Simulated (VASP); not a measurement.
Input:

```
CELL_PARAMETERS angstrom
      3.32250     0.00000     0.00000
     -1.66125     2.87737     0.00000
      0.00000     0.00000    27.09649
ATOMIC_POSITIONS crystal
  Mo 0.66667 0.33333 0.37452
  Mo 0.33333 0.66667 0.62548
  Se 0.33333 0.66667 0.43565
  Se 0.33333 0.66667 0.31343
  Se 0.66667 0.33333 0.68657
  Se 0.66667 0.33333 0.56435
```

The numbers are results of r2SCAN meta-GGA, VASP's PBE PAW potentials (set 64) (plane waves; VASP 6.6.1), not measurements. Run with PREC = Normal, 400 eV cut-off, 12×12×1 Γ-centred mesh, Gaussian smearing of 0.050 eV, potentials Mo_sv Se.

Problem. Estimate the energy per atom (σ→0), band gap (on the k-mesh) with the smallest direct gap where there is one.

Solution. 
* **band gap (on the k-mesh)**: 1.37 eV
* **smallest direct gap (on the k-mesh)**: 1.50 eV
* **energy per atom (σ→0)**: -18.975 eV/atom

The absolute energy has meaning only against runs of the same code, potentials and settings.

The cell is a sheet with vacuum, built from MoSe2 (2H layered).
